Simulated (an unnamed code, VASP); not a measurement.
# BeSnO2 (CuAu-ordered zincblende type (invented)): VASP beside the unnamed code, part 2 of 2

Aim: how closely do two programs agree when they are given the same cell, functional and k mesh? The cell is generated by rule, not measured, and may not be a known phase. The cell is taken from a series of runs on this material, whose earlier steps may have relaxed, scaled, displaced or heated it; both programs get it as it stands.

VASP 6.6.1 and the unnamed code.

So far: The structure; VASP: relaxation of cell and atoms, PBEsol.

## (3) the unnamed code: relaxation of cell and atoms, PBEsol

Level of this step: the unnamed code beside VASP: Kohn-Sham DFT, plane waves, PBEsol (unnamed code).

The unnamed code runs on its default PAW (the set named soft_2) files.

The same cell, functional, mesh and smearing now go to the unnamed code, which takes its cutoff from its data sets.

File input.yaml:

```yaml
crystal:
  lattice:
    - [3.22353, 0.0, 0.0]
    - [0.0, 3.22353, 0.0]
    - [0.0, 0.0, 4.55876]
  atoms:
    - { symbol: Be, position: [0.0, 0.0, 0.0] }
    - { symbol: Sn, position: [0.5, 0.5, 0.5] }
    - { symbol: O, position: [0.0, 0.5, 0.25] }
    - { symbol: O, position: [0.5, 0.0, 0.75] }
kpoints:
  mp_grid: { grid: [6, 6, 4] }
hamiltonian:
  xc: pbesol
scf:
  occupations: { method: gaussian, width: 0.1 }
output:
  forces: true
  stress: true
  eigenvalues: true
relax:
  adjacent_minimum: "off"
  f_tol: 0.05
  max_steps: 80
  cell: { stress_tol: 0.5 }
```

Launch:

```
> dft run input.yaml --threads 2 --pin off --max-ram 5120MiB --backend cpu --events-out ev --progress --plain --runs-dir out
```

Numbers of over 12 decimals in the logs are rounded to 6 here.

The log of the run:

```text
The last accepted step is kept in <dir> (removed where the run ends without a failure and the disk answers)
Engine: dft, x86_64-unknown-linux-gnu
Pseudopotentials: kind: paw
Pseudopotential: Be, paw, valence charge 2, recommended cutoff 420 eV (normal), Be.paw
Pseudopotential: Sn, paw, valence charge 14, recommended cutoff 420 eV (normal), Sn.paw
Pseudopotential: O, paw, valence charge 6, recommended cutoff 420 eV (normal), O.paw
Functional definition: PBEsol
  exchange = pbesol_x
  correlation = pbesol_c
Crystal: 4 atoms, lattice volume = 47.371 Å³
Basis set: ecut = 420 eV, 927 PW (Γ), exchange–correlation on 48×48×64 points (8 copies of the dense FFT grid, shifted against one another)
Bands: 18, of which v1, the nominal top of the filled ones, is band 14 counted from 1 (13 counted from 0)
Symmetry: 8 space group operations
Space group: P-4m2 (ITA 115), of the structure as read, at distance tolerance 3.6e-5 Å
k-points: 30 of 144 (time reversal used)
Non-local potential: Be, projectors of the file, l = 0: 2, l = 1: 2, l = 2: 1
Non-local potential: Sn, projectors of the file, l = 0: 2, l = 1: 2, l = 2: 2, l = 3: 2
Non-local potential: O, projectors of the file, l = 0: 2, l = 1: 2, l = 2: 1
PAW form: soft (Blöchl's): semilocal exchange-correlation on the pseudo side does not see the compensation charge
PAW frozen core: Be, regenerated for the run's functional, and the local potential with it (the file was generated under x = pbe(κ = 0.804, μ = 0.219515), c = pbe(β = 0.066725))
PAW frozen core: Sn, regenerated for the run's functional, and the local potential with it (the file was generated under x = pbe(κ = 0.804, μ = 0.219515), c = pbe(β = 0.066725))
PAW frozen core: O, regenerated for the run's functional, and the local potential with it (the file was generated under x = pbe(κ = 0.804, μ = 0.219515), c = pbe(β = 0.066725))
PAW one-centre angular grid: Be, 110 points (default); XC on 64 Gauss nodes
PAW one-centre angular grid: Sn, 590 points (default); XC on 64 Gauss nodes
PAW one-centre angular grid: O, 110 points (default); XC on 64 Gauss nodes
Initial density: superposition of atomic densities (neutral atoms: chi_scale 0, normalization atom), corrected by the library's trained network
Initial wavefunctions: pseudopotential atomic-orbital guess
Functional: x = pbesol(κ = 0.804, μ = 0.123457), c = pbesol(β = 0.046)
SCF iter   1: F=—  HF=-7159.728049 eV  |F-HF|=—  |Δ(HF+E_count)|=         —  Δρ=1.77e-2  dr2=1.26e-1  ethr=1.77e-3  ⟨swp⟩=5.6  Hψ=2737  notcnv=0
preconditioner: auto → Kerker (q_TF=auto, 2.499 Å⁻¹)  [metal: Δε(μ)=0.021 eV  Ē_g=18.010 eV  σ=0.100 eV  W_gap=0.12  n_scr=14 (ndim 8)  ℏωp=28.5 eV  f_vac=0.000  D(μ)=2.14/eV (n_scr^D=20)]
SCF iter   2: F=—  HF=-7159.701268 eV  |F-HF|=—  |Δ(HF+E_count)|=   2.68e-2  Δρ=6.82e-3  dr2=2.16e-2  ethr=4.50e-4  ⟨swp⟩=2.0  Hψ=872  notcnv=0  defer=2
SCF iter   3: F=—  HF=-7159.696720 eV  |F-HF|=—  |Δ(HF+E_count)|=   4.55e-3  Δρ=1.62e-3  dr2=7.59e-4  ethr=7.71e-5  ⟨swp⟩=2.0  Hψ=702  notcnv=0  defer=3
SCF iter   4: F=—  HF=-7159.696624 eV  |F-HF|=—  |Δ(HF+E_count)|=   9.64e-5  Δρ=3.33e-4  dr2=4.84e-5  ethr=2.71e-6  ⟨swp⟩=2.3  Hψ=782  notcnv=0  defer=3
SCF iter   5: F=—  HF=-7159.696527 eV  |F-HF|=—  |Δ(HF+E_count)|=   9.75e-5  Δρ=6.63e-5  dr2=2.23e-6  ethr=1.73e-7  ⟨swp⟩=2.1  Hψ=781  notcnv=0  defer=3
SCF iter   6: F=—  HF=-7159.696526 eV  |F-HF|=—  |Δ(HF+E_count)|=   2.32e-7  Δρ=1.72e-5  dr2=3.26e-7  ethr=7.97e-9  ⟨swp⟩=2.5  Hψ=946  notcnv=0  defer=3
SCF iter   7: F=-7159.696526 eV  HF=-7159.696526 eV  |F-HF|=4.77e-8  |Δ(HF+E_count)|=   9.16e-8  Δρ=1.10e-5  dr2=6.55e-8  ethr=3.57e-10  ⟨swp⟩=6.4  Hψ=2555  notcnv=0
SCF 1 converged in 7 iterations: F = -7159.696526 eV  dr2 = 6.55e-8
  greatest PAW one-centre occupation: 0.994 electrons in one spin orbital (limit 2), on the Sn atom at site 1 (counted from 0), in its partial waves of l = 2
relax step   1: F+E_penalty+E_count = -7159.69652613 eV  Δ(F+E_penalty+E_count) = +0.000e0 eV  max|allowed force component| = 5.340e0 eV/Å  Δτ_max = 0.0000 Å  P = +22.965 GPa  Ω = 47.371 Å³  (7 SCF iters, dr2 threshold 1.00e-7 eV, accepted)
[...]
relax step   9: F+E_penalty+E_count = -7162.91725183 eV  Δ(F+E_penalty+E_count) = +2.105e-4 eV  max|allowed force component| = 8.002e-3 eV/Å  Δτ_max = 0.0030 Å  P = -0.103 GPa  Ω = 45.067 Å³  energy of the carried Pulay correction = +9.140e-3 eV  (5 SCF iters, dr2 threshold 4.00e-7 eV, accepted)
[...]
relax step  10: F+E_penalty+E_count = -7162.95234613 eV  Δ(F+E_penalty+E_count) = -3.509e-2 eV  max|allowed force component| = 8.472e-3 eV/Å  Δτ_max = 0.0000 Å  P = +0.646 GPa  Ω = 45.067 Å³  stress off target by 2.59e0 GPa  SCF on the basis re-selected at this cell (its energy is not comparable with the rows above)  (6 SCF iters)
[...]
relax step  11: F+E_penalty+E_count = -7162.95854369 eV  Δ(F+E_penalty+E_count) = -6.198e-3 eV  max|allowed force component| = 6.296e-3 eV/Å  Δτ_max = 0.0061 Å  P = +0.187 GPa  Ω = 45.032 Å³  energy of the carried Pulay correction = +2.506e-5 eV  (6 SCF iters, dr2 threshold 4.00e-7 eV, accepted)
[...]
relax step  12: F+E_penalty+E_count = -7162.95889663 eV  Δ(F+E_penalty+E_count) = -3.529e-4 eV  max|allowed force component| = 6.759e-3 eV/Å  Δτ_max = 0.0000 Å  P = +0.190 GPa  Ω = 45.032 Å³  stress off target by 4.42e-1 GPa  SCF on the basis re-selected at this cell (its energy is not comparable with the rows above)  (4 SCF iters)
basis re-selected at this cell: Δ(F+E_penalty+E_count) = -3.529e-4 eV, ΔP = +0.003 GPa vs the last step (what re-selecting the basis moved, of the pressure what is left beyond the Pulay correction that the steps carried, after the strain that the cell walked since its last selection, with what the two solves' SCF thresholds leave and, on support functions, any second-order correction that the steps lacked; it is no m [...]
SCF converged after 4 iterations
Free energy (F): -7162.958897 eV
Harris-Foulkes:  -7162.958897 eV  (|F-HF|=1.47e-9)
Internal energy: -7162.950728 eV  (E = F + TS)
E sigma→0 (E₀):  -7162.954812 eV
Entropy (-TS):   -0.008169 eV (-2.042 meV/atom)
Fermi energy:    10.009155 eV
--- Per-component energies (eV) ---
  E_band       = -66.615343
  E_kinetic    = 558.900932
  E_local      = -1428.394879  (includes V_loc(G=0)·N_el)
  E_nonlocal   = 71.266045
  E_hartree    = 732.866970
  E_xc         = -544.859649
  E_vxc        = -305.220825  (∫ρ·V_xc dr)
  E_paw        = -4428.021350  (= ΣΔE_a)
  E_vpaw       = -428.904443  (= ΣTr[D̂ρ^β])
  E_aug_tail   = 0.004923  (compensation charges beyond the density's cutoff)
  E_ewald      = -2125.078666
  E_core_change = 0.364947  (= ΣΔE_core)
  E_smearing   = -0.008169  (= −TS)
  E_closure    = -0.000000  (closes the sum)
  Σ components = -7162.958897   (vs F -7162.958897, Δ=0.00e0)
--- Forces (eV/Å), atoms counted from 1 ---
  atom   1  Be    -0.00000000    -0.00000000     0.00000000
  atom   2  Sn    -0.00000000    -0.00000000     0.00000000
  atom   3  O     -0.00000000    -0.00000000     0.00675870
  atom   4  O     -0.00000000    -0.00000000    -0.00675870
  max |Σ_I F_I| component: 5.10e-16 eV/Å
--- Stress (GPa, compression-positive) ---
        0.064756      -0.000000       0.000000
       -0.000000       0.064756       0.000000
        0.000000       0.000000       0.441559
  P = ⅓ Tr σ = 0.1904 GPa (1.904 kbar)
--- Band table (eV; the first three rows and the last of 30) ---
  k-point 0: bands = [... 10 lower, 5.9512, 7.5760, 8.1967, 8.1967, 13.5357, 17.8817, 17.9306, 17.9306]
  k-point 1: bands = [... 10 lower, 5.9374, 8.0798, 8.0798, 8.5594, 13.0657, 16.3183, 18.0288, 18.0288]
  k-point 2: bands = [... 10 lower, 6.0183, 7.9553, 7.9553, 9.6014, 12.1790, 15.7582, 18.1271, 18.1271]
  k-point 29: bands = [... 10 lower, 5.0551, 5.0551, 5.2018, 11.3170, 11.3170, 11.9599, 15.3099, 17.4269]
--- Relaxed structure (10 steps of the walk, 10 accepted, 2 SCFs on fresh bases) ---
  F+E_penalty+E_count = -7162.95889663 eV   max|allowed force component| = 6.759e-3 eV/Å   (the final SCF, on the basis selected at the relaxed cell)
  cell:  # Å, volume = 45.0319 Å³
    - [2.938216, 0, -3.6659990104874074e-17]
    - [0, 2.938216, 0]
    - [-5.184505696875653e-17, 0, 5.216189]
  atoms:
    - { symbol: Be, position: [0, 0, 0] }
    - { symbol: Sn, position: [0.5, 0.5, 0.5] }
    - { symbol: O, position: [3.46665314290126e-18, 0.5, 0.161683] }
    - { symbol: O, position: [0.5, 0, 0.838317] }
```

Run time: 7.6 s. Hardware: 2 threads of AMD EPYC 9R45 (Zen 5), shared host; peak memory 0.41 GiB.

## (4) Differences

Known differences besides the potentials themselves: the cutoff is 420 eV in the unnamed code and 600 eV in VASP; the unnamed code makes its cores anew for this functional, VASP keeps those of its PBE data sets; the unnamed code adds a Pulay correction to the stress that steers its cell, VASP none. Total energies have different zeros and are not compared.

Both answers:

| quantity | unnamed code | VASP | difference |
| --- | --- | --- | --- |
| volume (Å³) | 45.03 | 44.91 | +0.27 % |
| edge a after relaxation, in the typed setting (Å) | 2.938 | 2.929 | +0.30 % |
| edge c after relaxation, in the typed setting (Å) | 5.216 | 5.234 | -0.34 % |

## (5) Results

* difference in edge c after relaxation, in the typed setting (relaxation of cell and atoms, PBEsol): -0.34 %

In words: The difference in edge c after relaxation, in the typed setting is -0.34 % (relaxation of cell and atoms, PBEsol), within the 1.2 % picked in this series as the mark of a large difference, as far as the stopping tolerances let one tell. How closely two codes agree says nothing of how well the functional describes the real material.

[Lines on the potential files, build, host, timing and source positions are cut from VASP's logs without a mark.]

[Logs are printed without paths, hosts, clocks, repeated set-up lines and the standing remarks that a program may print on its own settings, such as how far it seeks lower states.]

[Hosts, paths, dates, database ids (printed as entryN), source tags and the programs' standing remarks are cut or masked in the printed files.]

[VASP runs that did not converge can be left out without a line of their own.]
